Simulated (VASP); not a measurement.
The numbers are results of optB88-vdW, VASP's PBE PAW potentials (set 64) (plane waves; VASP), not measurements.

A VASP calculation is set up with these files.

### INCAR
```
SYSTEM  =  TaC
PREC  =  Accurate; ENCUT  =  520; LREAL  =  F
LASPH  =  T
EDIFF  =  1E-7; NELM  =  100; ALGO  =  Normal
LMAXMIX  =  6
ISMEAR  =  1; SIGMA  =  0.1
GGA  =  BO; LUSE_VDW  =  T; AGGAC  =  0.0
PARAM1  =  0.1833333333; PARAM2  =  0.22
ISIF  =  2
LWAVE  =  F; LCHARG  =  F
```

**POSCAR**
```
TaC
1
    0.0000000000     2.2192274261     2.2192274261
    2.2192274261     0.0000000000     2.2192274261
    2.2192274261     2.2192274261     0.0000000000
Ta C
1 1
Direct
  0.0000000000   0.0000000000   0.0000000000
  0.5000000000   0.5000000000   0.5000000000
```

### KPOINTS
```
Automatic mesh
0
Gamma
14 14 14
0 0 0
```

POTCAR, in this order: Ta_pv C (PBE.64 set). Program: vasp_std.

The run wrote:

**OSZICAR**
```
       N       E                     dE             d eps       ncg     rms          rms(c)
DAV:   1     0.833391101400E+02    0.83339E+02   -0.84385E+03  2288   0.134E+03
DAV:   2    -0.185554455907E+02   -0.10189E+03   -0.98158E+02  2620   0.322E+02
DAV:   3    -0.219221860389E+02   -0.33667E+01   -0.32936E+01  3022   0.523E+01
DAV:   4    -0.219689751838E+02   -0.46789E-01   -0.46646E-01  2671   0.553E+00
DAV:   5    -0.219696604903E+02   -0.68531E-03   -0.68424E-03  2977   0.539E-01    0.253E+01
DAV:   6    -0.183147248977E+02    0.36549E+01   -0.18164E+01  2508   0.334E+01    0.945E+00
DAV:   7    -0.182620588163E+02    0.52666E-01   -0.37672E-01  2528   0.551E+00    0.598E+00
DAV:   8    -0.182434347632E+02    0.18624E-01   -0.64472E-02  2476   0.245E+00    0.498E-01
DAV:   9    -0.182418859059E+02    0.15489E-02   -0.13697E-02  2593   0.751E-01    0.216E-01
DAV:  10    -0.182416652662E+02    0.22064E-03   -0.21277E-03  2610   0.413E-01    0.334E-02
DAV:  11    -0.182416491670E+02    0.16099E-04   -0.74882E-05  2661   0.912E-02    0.184E-02
DAV:  12    -0.182416467149E+02    0.24521E-05   -0.14927E-05  2694   0.394E-02    0.538E-03
DAV:  13    -0.182416465310E+02    0.18394E-06   -0.29035E-07  2411   0.709E-03    0.203E-03
DAV:  14    -0.182416466134E+02   -0.82473E-07   -0.68789E-08  1269   0.226E-03
   1 F= -.18241647E+02 E0= -.18241528E+02  d E =-.357288E-03
```

**OUTCAR**
```
------------------------ aborting loop because EDIFF is reached ----------------------------------------
  FORCE on cell =-STRESS in cart. coord.  units (eV):
  Direction    XX          YY          ZZ          XY          YZ          ZX
  --------------------------------------------------------------------------------------
  Total        1.4328811      1.4328811      1.4328811     -0.0000000      0.0000000      0.0000000
  in kB      105.0232135    105.0232135    105.0232135     -0.0000000      0.0000000      0.0000000
  external PRESSURE =     105.0232135 kB  Pullay stress =       0.0000000 kB
  volume of cell :       21.86
      direct lattice vectors                 reciprocal lattice vectors
     0.000000000  2.219227426  2.219227426    -0.225303632  0.225303632  0.225303632
     2.219227426  0.000000000  2.219227426     0.225303632 -0.225303632  0.225303632
     2.219227426  2.219227426  0.000000000     0.225303632  0.225303632 -0.225303632
  FREE ENERGIE OF THE ION-ELECTRON SYSTEM (eV)
  ---------------------------------------------------
  free  energy   TOTEN  =       -18.2416466134 eV

  energy  without entropy=      -18.2412893257  energy(sigma->0) =      -18.24152752
```
(Selected blocks of OUTCAR.)

OUTCAR:
```
 val. band max:        8.4832326221   @ k =  -0.2143   0.1429   0.0000

 cond. band min:       8.5341893609   @ k =   0.1429   0.0714   0.0000


 Fermi energy:         8.5159591933

 k-point     1 :       0.0000    0.0000    0.0000
  band No.  band energies     occupation
      1     -26.6990      2.00000
      2     -26.6990      2.00000
      3     -26.6990      2.00000
      4      -6.3932      2.00000
      5       7.0729      2.00000
      6       7.0729      2.00000
      7       7.0729      2.00000
      8       7.9072      2.00000
      9       7.9072      2.00000
     10       7.9072      2.00000
     11       9.0886     -0.00000

 k-point     2 :       0.0714    0.0000    0.0000
  band No.  band energies     occupation
      1     -26.7376      2.00000
      2     -26.7028      2.00000
      3     -26.7028      2.00000
      4      -6.2475      2.00000
      5       6.3322      2.00000
      6       6.7006      2.00000
      7       6.7006      2.00000
      8       7.5526      2.00000
      9       7.5526      2.00000
     10       8.3544      2.04473
     11      10.1033     -0.00000

 k-point     3 :       0.1429    0.0000    0.0000
  band No.  band energies     occupation
      1     -26.8446      2.00000
      2     -26.7136      2.00000
      3     -26.7136      2.00000
      4      -5.8258      2.00000
      5       5.1215      2.00000
      6       5.6629      2.00000
      7       5.6629      2.00000
      8       7.8515      2.00000
      9       7.8515      2.00000
     10       8.8293     -0.00009
     11      11.6857      0.00000

 k-point     4 :       0.2143    0.0000    0.0000
  band No.  band energies     occupation
      1     -26.9955      2.00000
      2     -26.7292      2.00000
      3     -26.7292      2.00000
      4      -5.1700      2.00000
      5       3.8277      2.00000
      6       4.6952      2.00000
      7       4.6952      2.00000
      8       8.4617      1.78541
      9       8.4617      1.78541
...
```

Unless said otherwise, spin-orbit coupling is left out, though it shifts the bands of the heavy elements here.

The compound is TaC in the rock salt structure. This cell is one point of a volume scan, at 0.97 of the reference volume. The electron count is odd and the run is not spin-polarised, which forces a metal.
